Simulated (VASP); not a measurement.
ScPd (space group Pm-3m): the measured cell of entry 1523179 of the Crystallography Open Database is

```
CELL_PARAMETERS angstrom
      3.28300     0.00000     0.00000
      0.00000     3.28300     0.00000
      0.00000     0.00000     3.28300
ATOMIC_POSITIONS crystal
  Pd 0.00000 0.00000 0.00000
  Sc 0.50000 0.50000 0.50000
```

Calculation: PBE GGA with D3 dispersion (Becke-Johnson damping), VASP's PBE PAW potentials (set 64) (plane waves; VASP). Settings: 400 eV cut-off, 13×13×13 Γ-centred mesh, tetrahedra with Blöchl corrections, potentials Pd Sc_sv.

The calculation is for a static lattice at zero pressure; the measurement, whose temperature isn't given here, holds thermal and zero-point expansion. The entry's conditions were not checked, so it may have been measured under pressure.

### Question
How far does the relaxed conventional cell lie from the measured one?

### Answer

```json
[
 {"": "a (Å)", "measured": "3.283", "computed": "3.269", "difference": "-0.4 %"},
 {"": "V (Å³/atom)", "measured": "17.69", "computed": "17.46", "difference": "-1.3 %"}
]
```

The structure comes from a measured ScPd entry (Pm-3m) of the Crystallography Open Database, whose conditions weren't checked. It was relaxed first. Symmetry was kept, so distortions that lower it aren't found. The electron count is odd and the run is not spin-polarised, which forces a metal.
